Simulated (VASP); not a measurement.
Calculation: PBE GGA, VASP's PBE PAW potentials (set 64) (plane waves; VASP).

A VASP calculation is set up with these files.

**INCAR**
```
! general
SYSTEM  = Mg2Ge
PREC    = Accurate
ENCUT   = 350
LREAL   = .False.
LASPH   = .True.
ICHARG  = 11

! electronic loop
EDIFF   = 1E-6
NELM    = 100
ALGO    = Normal
LMAXMIX = 4

! smearing
ISMEAR  = 0
SIGMA   = 0.05

! functional
GGA     = PE

! output
LWAVE   = .False.
LCHARG  = .False.
```

File POSCAR:
```
Mg2Ge
1
    0.0000000000     3.2058799412     3.2058799412
    3.2058799412     0.0000000000     3.2058799412
    3.2058799412     3.2058799412    -0.0000000000
Mg Ge
2 1
Direct
  0.2500000000   0.2500000000   0.2500000000
  0.7500000000   0.7500000000   0.7500000000
  0.0000000000   0.0000000000   0.0000000000
```

**KPOINTS**
```
k-points along high-symmetry lines
15
Line-mode
Reciprocal
  0.000000   0.000000   0.000000 ! GAMMA
  0.500000   0.000000   0.500000 ! X

  0.500000   0.000000   0.500000 ! X
  0.625000   0.250000   0.625000 ! U

  0.375000   0.375000   0.750000 ! K
  0.000000   0.000000   0.000000 ! GAMMA

  0.000000   0.000000   0.000000 ! GAMMA
  0.500000   0.500000   0.500000 ! L

  0.500000   0.500000   0.500000 ! L
  0.500000   0.250000   0.750000 ! W

  0.500000   0.250000   0.750000 ! W
  0.500000   0.000000   0.500000 ! X
```

POTCAR, in this order: Mg Ge_d (PBE.64 set). Program: vasp_std. Read from the step before: CHGCAR.

The resulting files:

### OSZICAR
```
       N       E                     dE             d eps       ncg     rms          rms(c)
DAV:   1     0.689316725048E+02    0.68932E+02   -0.74259E+03  2410   0.182E+03
DAV:   2     0.103952985938E+01   -0.67892E+02   -0.65805E+02  2430   0.341E+02
DAV:   3    -0.690975016277E+01   -0.79493E+01   -0.76921E+01  2960   0.872E+01
DAV:   4    -0.711239711113E+01   -0.20265E+00   -0.20165E+00  2755   0.148E+01
DAV:   5    -0.711695375816E+01   -0.45566E-02   -0.45564E-02  2997   0.229E+00
DAV:   6    -0.711711700394E+01   -0.16325E-03   -0.16324E-03  2804   0.358E-01
DAV:   7    -0.711712694502E+01   -0.99411E-05   -0.99415E-05  3311   0.827E-02
DAV:   8    -0.711712716173E+01   -0.21671E-06   -0.21644E-06  2257   0.990E-03
   1 F= -.71171272E+01 E0= -.71169214E+01  d E =-.411430E-03
```

File OUTCAR:
```
 val. band max:        3.4565044364   @ k =   0.0000   0.0000   0.0000

 cond. band min:       3.6072106563   @ k =   0.5000   0.0000   0.5000



 k-point     1 :       0.0000    0.0000    0.0000
  band No.  band energies     occupation
      1     -20.2140      2.00000
      2     -20.2140      2.00000
      3     -20.2140      2.00000
      4     -20.1966      2.00000
      5     -20.1966      2.00000
      6      -6.2338      2.00000
      7       3.4565      1.98107
      8       3.4565      1.98106
      9       3.4565      1.98106
     10       4.4224      0.00000
     11       6.2424      0.00000
     12       6.2424      0.00000
     13       6.2424      0.00000

 k-point     2 :       0.0357    0.0000    0.0357
  band No.  band energies     occupation
      1     -20.2141      2.00000
      2     -20.2140      2.00000
      3     -20.2140      2.00000
      4     -20.1966      2.00000
      5     -20.1965      2.00000
      6      -6.2197      2.00000
      7       3.2442      2.00000
      8       3.4031      1.99989
      9       3.4031      1.99989
     10       4.6460      0.00000
     11       6.1819      0.00000
     12       6.3183      0.00000
     13       6.3183      0.00000

 k-point     3 :       0.0714    0.0000    0.0714
  band No.  band energies     occupation
      1     -20.2141      2.00000
      2     -20.2139      2.00000
      3     -20.2139      2.00000
      4     -20.1966      2.00000
      5     -20.1965      2.00000
      6      -6.1777      2.00000
      7       2.8408      2.00000
      8       3.2592      2.00000
      9       3.2592      2.00000
     10       5.0772      0.00000
     11       6.0187      0.00000
     12       6.5289      0.00000
     13       6.5289      0.00000

 k-point     4 :       0.1071    0.0000    0.1071
  band No.  band energies     occupation
      1     -20.2142      2.00000
      2     -20.2138      2.00000
      3     -20.2138      2.00000
      4     -20.1966      2.00000
...
```

The density is held fixed in this step, so its total energy and stress have no physical meaning.

The compound is Mg2Ge in the antifluorite structure. It was relaxed first.
